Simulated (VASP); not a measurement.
These are r2SCAN meta-GGA, VASP's PBE PAW potentials (set 64) (plane waves; VASP) values and carry that method's errors.

Gaps are without spin-orbit coupling. MnBr2 was run in ferromagnetic order, not its antiferromagnetic ground state.

**Question.** Order these relaxed crystals by band gap, smallest first: SrZn2As2, P-3m1 (164); MnBr2, P-3m1 (164); SiO2, P3_121 (152); BN, P6_3mc (186).

**Answer.** SrZn2As2, P-3m1 (164) (0.72 eV), MnBr2, P-3m1 (164) (2.62 eV), BN, P6_3mc (186) (5.72 eV), SiO2, P3_121 (152) (6.59 eV)
